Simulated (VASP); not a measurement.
```
HgO
1.0
    6.67141     0.00000     0.00000
    0.00000     5.48367     0.00000
    0.00000     0.00000     3.56958
Hg O
4 4
Cartesian
  4.10525   4.11275   2.66289
  2.56616   1.37092   0.90668
  5.90187   1.37092   0.87811
  0.76954   4.11275   2.69147
  5.75937   4.11275   0.30562
  0.91205   1.37092   3.26395
  4.24775   1.37092   2.09041
  2.42366   4.11275   1.47916
```

Level of theory: PBEsol GGA, VASP's PBE PAW potentials (set 64) (plane waves; VASP). Numerical set-up: 520 eV cut-off, 6×7×11 Γ-centred mesh, Gaussian smearing of 0.010 eV, potentials Hg O.

Without a dispersion term in the relaxation, distances and binding between the weakly bound layers, chains or molecules are unreliable, and so is what depends on them.

Problem. Estimate the energy per atom (σ→0).

Solution. 
- energy per atom (σ→0) = -3.202 eV/atom

Total energies compare only between runs with the same potentials, cut-off and functional.

The structure comes from a computed database's HgO entry (Pnma); how it stands against other phases isn't given here. It was relaxed first.
